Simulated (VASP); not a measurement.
# HfO3 with PBEsol: from relaxation to properties, part 2 of 4

Aim: relax HfO3, then compute properties on the relaxed cell. The cell is invented: it takes the structure of a Materials Project entry for WO3 (space group 221 there), with some of its atoms replaced by other elements, volume scaled by an estimate. It may not be a known or stable phase. The atoms of the start are displaced at random from the sites of a Pm-3m cell.

VASP 6.6.1; PBEsol; plane waves and PAW (Hf_pv, O); invented cell.

Still holding for the runs below: The k-mesh is coarse for a metal.

So far. Step 2 (Rough relaxation of the start cell): It ends with a largest force of 0.038 eV/Å and a pressure of -0.03 GPa.

### 3. Full relaxation (PBEsol)

Properties are meant for the cell that this level of theory prefers, so cell and atoms are relaxed first (ISIF = 3) until forces and stress are small; EDIFFG sets the threshold.

Input file INCAR:

```
SYSTEM = HfO3
PREC = Accurate
ENCUT = 520
EDIFF = 1E-06
NELM = 100
ISMEAR = -1
SIGMA = 0.05
LREAL = .FALSE.
ALGO = Normal
GGA = PS
NBANDS = 20
LORBIT = 11
LWAVE = .FALSE.
LCHARG = .FALSE.
KPAR = 2
IBRION = 2
NSW = 60
ISIF = 3
EDIFFG = -0.01
```

Input file POSCAR:

```
HfO3
1.0
    4.0463320994     -0.0003349520     -0.0005687740
   -0.0003350557      4.0461331812     -0.0007542961
   -0.0005691079     -0.0007545052      4.0479487309
Hf O
1 3
Direct
    0.0027587083      0.0027095327      0.9995694778
    0.0014940830      0.9974689258      0.4993331095
    0.0005844903      0.5024153064      0.0017547983
    0.5025607183      0.0010022351      0.9974556143
```

Input file KPOINTS:

```
Automatic mesh
0
Gamma
5 5 5
0 0 0
```

The projector-augmented-wave data sets are Hf_pv and O (PBE family, release 64).

On the command line:

```bash
> mpirun -np 2 vasp_std
```

What it wrote:

```text
[banner, memory and clock lines left out]
running    2 mpi-ranks, on    1 nodes
 distrk:  each k-point on    1 cores,    2 groups
 distr:  one band on    1 cores,    1 groups

 POSCAR found type information on POSCAR HfO
 POSCAR found :  2 types and       4 ions
 [... a notice as in an earlier step ...]

 LDA part: xc-table for (Slater+PW92), standard interpolation
 POSCAR, INCAR and KPOINTS ok, starting setup
 FFT: planning ... GRIDC
 FFT: planning ... GRID_SOFT
 FFT: planning ... GRID
 WAVECAR not read
 entering main loop
       N       E                     dE             d eps       ncg     rms          rms(c)
DAV:   1     0.160621433682E+03    0.16062E+03   -0.15358E+04  2528   0.130E+03
DAV:   2    -0.273576631317E+02   -0.18798E+03   -0.18452E+03  3508   0.319E+02
DAV:   3    -0.366135307984E+02   -0.92559E+01   -0.90903E+01  2984   0.649E+01
DAV:   4    -0.367249814388E+02   -0.11145E+00   -0.11137E+00  3272   0.808E+00
DAV:   5    -0.367263299228E+02   -0.13485E-02   -0.13484E-02  3208   0.813E-01    0.733E+01
DAV:   6    -0.337765416772E+02    0.29498E+01   -0.12078E+01  2840   0.230E+01    0.549E+01
DAV:   7    -0.337441822217E+02    0.32359E-01   -0.81697E-01  3020   0.651E+00    0.130E+01
DAV:   8    -0.343921994869E+02   -0.64802E+00   -0.75115E+00  3208   0.840E+00    0.774E+00
DAV:   9    -0.337144320264E+02    0.67777E+00   -0.18036E+00  3276   0.609E+00    0.203E+00
DAV:  10    -0.337277620796E+02   -0.13330E-01   -0.28965E-01  2912   0.215E+00    0.186E+00
DAV:  11    -0.337272043573E+02    0.55772E-03   -0.15694E-01  3020   0.136E+00    0.148E+00
DAV:  12    -0.337166981277E+02    0.10506E-01   -0.11197E-01  3076   0.112E+00    0.562E-01
DAV:  13    -0.337175586777E+02   -0.86055E-03   -0.17951E-03  2676   0.342E-01    0.400E-01
DAV:  14    -0.337171248769E+02    0.43380E-03   -0.22104E-03  3076   0.172E-01    0.637E-02
DAV:  15    -0.337172684027E+02   -0.14353E-03   -0.84777E-05  2816   0.677E-02    0.316E-02
DAV:  16    -0.337172989494E+02   -0.30547E-04   -0.17367E-04  3152   0.438E-02    0.544E-02
DAV:  17    -0.337172905854E+02    0.83640E-05   -0.71478E-05  3264   0.344E-02    0.771E-03
DAV:  18    -0.337172918999E+02   -0.13145E-05   -0.14818E-06  2316   0.957E-03    0.196E-03
DAV:  19    -0.337172919646E+02   -0.64717E-07   -0.92844E-08  1924   0.205E-03
   1 F= -.33717292E+02 E0= -.33678976E+02  d E =-.337173E+02
 curvature:   0.00 expect dE= 0.000E+00 dE for cont linesearch  0.000E+00
 trial: gam= 0.00000 g(F)=  0.141E-03 g(S)=  0.865E-01 ort = 0.000E+00 (trialstep = 0.100E+01)
 search vector abs. value=  0.866E-01
 bond charge predicted
       N       E                     dE             d eps       ncg     rms          rms(c)
DAV:   1    -0.342122183430E+02   -0.49493E+00   -0.11261E+01  2808   0.272E+01    0.116E+01
DAV:   2    -0.337861880364E+02    0.42603E+00   -0.18335E+00  2840   0.904E+00    0.340E+00
DAV:   3    -0.339047582817E+02   -0.11857E+00   -0.16317E+00  3132   0.458E+00    0.497E+00
DAV:   4    -0.337130147914E+02    0.19174E+00   -0.74194E-01  3384   0.347E+00    0.219E+00
DAV:   5    -0.337146551159E+02   -0.16403E-02   -0.32933E-02  2912   0.135E+00    0.141E+00
DAV:   6    -0.337180699549E+02   -0.34148E-02   -0.19595E-02  2948   0.583E-01    0.909E-01
DAV:   7    -0.337150326390E+02    0.30373E-02   -0.28867E-02  3388   0.547E-01    0.448E-01
DAV:   8    -0.337150302022E+02    0.24368E-05   -0.52507E-03  2908   0.293E-01    0.115E-01
DAV:   9    -0.337150410163E+02   -0.10814E-04   -0.41227E-04  2920   0.109E-01    0.397E-02
DAV:  10    -0.337150449389E+02   -0.39226E-05   -0.14867E-05  2712   0.269E-02    0.166E-02
DAV:  11    -0.337150450452E+02   -0.10632E-06   -0.68832E-06  2356   0.117E-02
   2 F= -.33715045E+02 E0= -.33676335E+02  d E =0.224692E-02
[...]
3 F= -.33737972E+02 E0= -.33699304E+02  d E =-.206797E-01
[...]
4 F= -.33737967E+02 E0= -.33699302E+02  d E =-.206751E-01
[...]
5 F= -.33738072E+02 E0= -.33699409E+02  d E =-.104938E-03
[...]
6 F= -.33738273E+02 E0= -.33699614E+02  d E =-.306327E-03
[...]
7 F= -.33738175E+02 E0= -.33699513E+02  d E =-.207727E-03
[...]
8 F= -.33738315E+02 E0= -.33699656E+02  d E =-.347983E-03
 curvature:  -0.82 expect dE=-0.148E-03 dE for cont linesearch -0.339E-08
 trial: gam= 1.15968 g(F)=  0.104E-03 g(S)=  0.764E-04 ort =-0.723E-06 (trialstep = 0.656E+00)
 search vector abs. value=  0.349E-03
 bond charge predicted
       N       E                     dE             d eps       ncg     rms          rms(c)
DAV:   1    -0.337386373256E+02   -0.32247E-03   -0.36540E-02  2528   0.142E+00    0.293E-01
DAV:   2    -0.337434500541E+02   -0.48127E-02   -0.39428E-02  3324   0.658E-01    0.912E-01
DAV:   3    -0.337375580573E+02    0.58920E-02   -0.26901E-02  3172   0.561E-01    0.986E-02
DAV:   4    -0.337383600102E+02   -0.80195E-03   -0.38992E-04  2568   0.162E-01    0.363E-02
DAV:   5    -0.337383956806E+02   -0.35670E-04   -0.11736E-04  3352   0.448E-02    0.515E-02
DAV:   6    -0.337383817106E+02    0.13970E-04   -0.88452E-05  3376   0.325E-02    0.203E-02
DAV:   7    -0.337383840388E+02   -0.23282E-05   -0.34599E-06  1812   0.117E-02    0.685E-03
DAV:   8    -0.337383841638E+02   -0.12502E-06   -0.27847E-07  1512   0.454E-03
   9 F= -.33738384E+02 E0= -.33699722E+02  d E =-.690739E-04
 trial-energy change:   -0.000069  1 .order   -0.000069   -0.000118   -0.000020
 step:   0.7917(harm=  0.7917)  dis= 0.00155  next Energy=   -33.738386 (dE=-0.713E-04)
 reached required accuracy - stopping structural energy minimisation
```

The job ended after 4.6 min (2 MPI ranks of AMD EPYC 7R43, shared host; peak memory 0.38 GiB; 9.2 min of CPU time).

From OUTCAR (step 3):

```text
  LATTYP: Found a triclinic cell.
 ALAT       =     4.0461332654
 B/A-ratio  =     1.4143653886
 C/A-ratio  =     1.0004487187
 COS(alpha) =     0.0000647986
 COS(beta)  =     0.0003728043
 COS(gamma) =     0.7071479393

The static configuration has the point symmetry C_1 .

 Found     63 irreducible k-points:

   dimension x,y,z NGX =    30 NGY =   30 NGZ =   30
   dimension x,y,z NGXF=    60 NGYF=   60 NGZF=   60

   ENCUT  =  520.0 eV  38.22 Ry    6.18 a.u.   7.52  7.52  7.53*2*pi/ulx,y,z

   NELECT =      28.0000    total number of electrons

 E-fermi :  -2.0361

 k-point     1 :       0.0000    0.0000    0.0000
  band No.  band energies     occupation
    ...
     11      -2.3222      1.99347
     12      -2.3210      1.99331
     13      -2.0026      0.67670
     14      -2.0018      0.66957
     15      -2.0004      0.65752
     16       3.4106      0.00000
     17       3.4110      0.00000
     18       3.4111      0.00000
     19       4.9555      0.00000
     20       7.6786      0.00000

 k-point     2 :       0.2000    0.0000   -0.0000
  band No.  band energies     occupation
    ...
     11      -2.5831      1.99996
     12      -2.5808      1.99996
     13      -2.3910      1.99835
     14      -2.0618      1.25157
     15      -2.0586      1.22137
     16       3.4397      0.00000
     17       4.1151      0.00000
     18       4.1152      0.00000
     19       5.5085      0.00000
     20       7.7067      0.00000

  Total       -0.0009520     -0.0164150     -0.0077404     -0.0013184     -0.0043789     -0.0024609
  in kB       -0.0224029     -0.3862667     -0.1821418     -0.0310243     -0.1030412     -0.0579092
  external PRESSURE =      -0.1969371 kB  Pullay stress =       0.0000000 kB

  energy-cutoff  :      520.00
  volume of cell :       68.09
      direct lattice vectors                 reciprocal lattice vectors
     4.083106644 -0.000605159 -0.001020711     0.244911576  0.000036339  0.000061276
    -0.000605437  4.083606351 -0.001857960     0.000036322  0.244881642  0.000111441
    -0.001021398 -0.001858162  4.083478879     0.000061235  0.000111429  0.244889296

 POSITION                                       TOTAL-FORCE (eV/Angst)
 -----------------------------------------------------------------------------------
      0.00629      0.00143      4.08145         0.003444      0.005688      0.003022
      0.00781      4.08170      2.03805        -0.001507      0.004216     -0.003095
      0.00612      2.04545      0.00304         0.000950     -0.004446     -0.005802
      2.04808      0.00657      4.07514        -0.002887     -0.005458      0.005874
 -----------------------------------------------------------------------------------
    total drift:                                0.000561      0.000283     -0.000101

  FREE ENERGIE OF THE ION-ELECTRON SYSTEM (eV)
  ---------------------------------------------------
  free  energy   TOTEN  =       -33.7383841638 eV

  energy  without entropy=      -33.6610588679  energy(sigma->0) =      -33.69972152

 total charge
# of ion       s       p       d       tot
------------------------------------------
    1        0.347   6.772   1.571   8.690
    2        1.584   3.330   0.000   4.915
    3        1.584   3.330   0.000   4.915
    4        1.584   3.330   0.000   4.915
--------------------------------------------------
tot          5.100  16.763   1.571  23.434

[... 3 parts as in an earlier step ...]

[... 7 further parts left out ...]
```

Step by step:

```
step  energy less that of the first step (eV)  largest force (eV/Å)  pressure (GPa)  volume (Å³)
   1                                   0.0000                0.0394            3.74        66.27
   2                                   0.0022                0.0354           -3.64        70.05
   3                                  -0.0207                0.0303           -0.02        68.08
   4                                  -0.0207                0.0302            0.05        68.05
   5                                  -0.0208                0.0259            0.05        68.05
   6                                  -0.0210                0.0251            0.05        68.05
   7                                  -0.0209                0.0640            0.04        68.06
   8                                  -0.0210                0.0290            0.05        68.05
   9                                  -0.0211                0.0085           -0.02        68.09
```

```
     cell as run  before  after  change
           a (Å)   4.046  4.083  +0.9 %
           b (Å)   4.046  4.084  +0.9 %
           c (Å)   4.048  4.083  +0.9 %
           α (°)   90.02  90.05  +0.0 %
           β (°)   90.02  90.03  +0.0 %
volume (Å³/atom)   16.57  17.02  +2.7 %
```

The relaxed structure:

```xyz
4
Lattice="4.0831 -0.0006 -0.0010 -0.0006 4.0836 -0.0019 -0.0010 -0.0019 4.0835" Properties=species:S:1:pos:R:3 pbc="T T T"
Hf    0.0063    0.0014    4.0815
O     0.0078    4.0817    2.0380
O     0.0061    2.0454    0.0030
O     2.0481    0.0066    4.0751
```

Numbers from this step:

```
free energy (TOTEN)             : -33.74 eV
energy at zero smearing         : -33.70 eV
Fermi energy                    : -2.036 eV
pressure                        : -0.01969 GPa
SCF cycles over all ionic steps : 84
```

It ends with a largest force of 0.009 eV/Å and a pressure of -0.02 GPa.

### 4. Second relaxation

A relaxation keeps the plane waves of the cell it began with, so it is repeated from the new cell, on a basis made for it.

INCAR is that of step 3.

Input file POSCAR:

```
HfO3
1.0
    4.0831068200      0.0000000000      0.0000000000
    0.0000000000      2.8861869400      2.8888145300
    0.0000000000     -2.8861869400      2.8888145300
Hf O
1 3
Direct
    0.0000000000      0.0008045560      0.0008045560
    0.0000000000      0.5007569540      0.9997610640
    0.0000000000      0.9997610640      0.5007569540
    0.5000000000      0.0021814750      0.0021814750
```

KPOINTS is that of step 3.

The cell reached was symmetrised within 0.01 Å before this step, which raises the operations from 1 to 4, which the run then keeps.

On the command line:

```bash
> mpirun -np 2 vasp_std
```

What it wrote:

```text
[... set-up lines as in an earlier step ...]
 entering main loop
       N       E                     dE             d eps       ncg     rms          rms(c)
DAV:   1     0.157813695177E+03    0.15781E+03   -0.15199E+04  1080   0.129E+03
DAV:   2    -0.271528953883E+02   -0.18497E+03   -0.18201E+03  1472   0.312E+02
DAV:   3    -0.366796875086E+02   -0.95268E+01   -0.92872E+01  1276   0.650E+01
DAV:   4    -0.368007008632E+02   -0.12101E+00   -0.12080E+00  1412   0.836E+00
DAV:   5    -0.368021663864E+02   -0.14655E-02   -0.14654E-02  1376   0.821E-01    0.690E+01
DAV:   6    -0.338069513580E+02    0.29952E+01   -0.12408E+01  1228   0.230E+01    0.523E+01
DAV:   7    -0.337349480334E+02    0.72003E-01   -0.65970E-01  1272   0.643E+00    0.148E+01
DAV:   8    -0.338097283299E+02   -0.74780E-01   -0.51195E-01  1356   0.267E+00    0.323E+00
DAV:   9    -0.337433358319E+02    0.66392E-01   -0.57431E-01  1464   0.226E+00    0.138E+00
DAV:  10    -0.337396836567E+02    0.36522E-02   -0.37924E-02  1144   0.941E-01    0.768E-01
DAV:  11    -0.337398816097E+02   -0.19795E-03   -0.12657E-03  1244   0.278E-01    0.320E-01
DAV:  12    -0.337402084940E+02   -0.32688E-03   -0.47879E-04  1112   0.900E-02    0.486E-02
DAV:  13    -0.337403614623E+02   -0.15297E-03   -0.66453E-05  1216   0.560E-02    0.501E-02
DAV:  14    -0.337403967893E+02   -0.35327E-04   -0.29790E-05  1088   0.289E-02    0.147E-02
DAV:  15    -0.337403971483E+02   -0.35896E-06   -0.13382E-06   940   0.516E-03
   1 F= -.33740397E+02 E0= -.33701734E+02  d E =-.337404E+02
 curvature:   0.00 expect dE= 0.000E+00 dE for cont linesearch  0.000E+00
 trial: gam= 0.00000 g(F)=  0.772E-05 g(S)=  0.284E-05 ort = 0.000E+00 (trialstep = 0.100E+01)
 search vector abs. value=  0.106E-04
 reached required accuracy - stopping structural energy minimisation
```

Run time: 28 s. Hardware: 2 MPI ranks; peak memory 0.3 GiB; 53 s of CPU time.

OUTCAR, selected parts (step 4):

```text
  LATTYP: Found a base centered orthorhombic cell.
 ALAT       =     5.7723738800
 B/A-ratio  =     1.0009104019
 C/A-ratio  =     0.7073531453

 Subroutine GETGRP returns: Found  4 space group operations
 (whereof  4 operations were pure point group operations)

The static configuration has the point symmetry C_2v.

 Found     27 irreducible k-points:

   k-points           NKPTS =     27   k-points in BZ     NKDIM =     27   number of bands    NBANDS=     20

   ENCUT  =  520.0 eV  38.22 Ry    6.18 a.u.   7.59  7.59  7.59*2*pi/ulx,y,z

   NELECT =      28.0000    total number of electrons

 E-fermi :  -2.0362

 k-point     1 :       0.0000    0.0000    0.0000
  band No.  band energies     occupation
    ...
     11      -2.3228      1.99354
     12      -2.3210      1.99331
     13      -2.0026      0.67596
     14      -2.0015      0.66620
     15      -2.0008      0.65991
     16       3.4106      0.00000
     17       3.4109      0.00000
     18       3.4111      0.00000
     19       4.9549      0.00000
     20       7.6801      0.00000

 k-point     2 :       0.2000    0.0000    0.0000
  band No.  band energies     occupation
    ...
     11      -2.5831      1.99996
     12      -2.5808      1.99996
     13      -2.3912      1.99835
     14      -2.0619      1.25150
     15      -2.0588      1.22179
     16       3.4397      0.00000
     17       4.1151      0.00000
     18       4.1152      0.00000
     19       5.5079      0.00000
     20       7.7068      0.00000

  Total        0.0137196     -0.0060162      0.0033419      0.0000000      0.0000000      0.0000000
  in kB        0.3228393     -0.1415690      0.0786381      0.0000000      0.0000000      0.0000000
  external PRESSURE =       0.0866361 kB  Pullay stress =       0.0000000 kB

  energy-cutoff  :      520.00
  volume of cell :       68.09
      direct lattice vectors                 reciprocal lattice vectors
     4.083106820  0.000000000  0.000000000     0.244911545  0.000000000  0.000000000
     0.000000000  2.886186940  2.888814530     0.000000000  0.173238952  0.173081378
     0.000000000 -2.886186940  2.888814530     0.000000000 -0.173238952  0.173081378

 POSITION                                       TOTAL-FORCE (eV/Angst)
 -----------------------------------------------------------------------------------
      0.00000      0.00000      0.00465         0.000000      0.000000     -0.002979
      0.00000     -1.44022      4.33472         0.000000      0.000959      0.005932
      0.00000      1.44022      4.33472         0.000000     -0.000959      0.005932
      2.04155      0.00000      0.01260         0.000000      0.000000     -0.008885
 -----------------------------------------------------------------------------------
    total drift:                               -0.000000     -0.000001      0.000334

  FREE ENERGIE OF THE ION-ELECTRON SYSTEM (eV)
  ---------------------------------------------------
  free  energy   TOTEN  =       -33.7403971483 eV

  energy  without entropy=      -33.6630701941  energy(sigma->0) =      -33.70173367

 total charge
# of ion       s       p       d       tot
------------------------------------------
    1        0.347   6.772   1.571   8.690
    2        1.583   3.330   0.000   4.914
    3        1.583   3.330   0.000   4.914
    4        1.583   3.330   0.000   4.914
--------------------------------------------------
tot          5.098  16.763   1.571  23.431

[... 2 parts as in an earlier step ...]

[... 7 further parts left out ...]
```

CONTCAR:

```
HfO3
   1.00000000000000
     4.0831068200000002    0.0000000000000000    0.0000000000000000
     0.0000000000000000    2.8861869400000000    2.8888145299999999
     0.0000000000000000   -2.8861869400000000    2.8888145299999999
  Hf              O
     1     3
Direct
     0.0000000000000000    0.0008045559999985    0.0008045559999985
     0.0000000000000000    0.5007569540000034    0.9997610639999976
     0.0000000000000000    0.9997610639999976    0.5007569540000034
     0.5000000000000000    0.0021814750000004    0.0021814750000004
```

The run keeps the 4 symmetry operations of its start, so it cannot find a distortion of lower symmetry.

Little changed from the start: no atom moved by 0.005 Å and no cell edge by 0.1 %.

This step gave:

```
irreducible k-points            : 27
symmetry operations             : 4
pressure                        : 0.008664 GPa
SCF cycles over all ionic steps : 15
```

It ends with a largest force of 0.009 eV/Å and a pressure of 0.01 GPa. The volume moved by under 0.01 %: the run met its threshold at the first step.

(Continued in part 3 of 4.)

[Lines on the potential files, build, host, timing and source positions are cut from VASP's logs without a mark.]

[Logs are printed without paths, hosts, clocks, repeated set-up lines and the standing remarks that a program may print on its own settings, such as how far it seeks lower states.]

[Hosts, paths, dates, database ids (printed as entryN), source tags and the programs' standing remarks are cut or masked in the printed files.]

[A measured line is paired with the nearest computed mode of its activity, which favours agreement.]

[In band tables of VASP the shares of atoms and orbitals are scaled to a sum of 1 inside the atoms' spheres.]
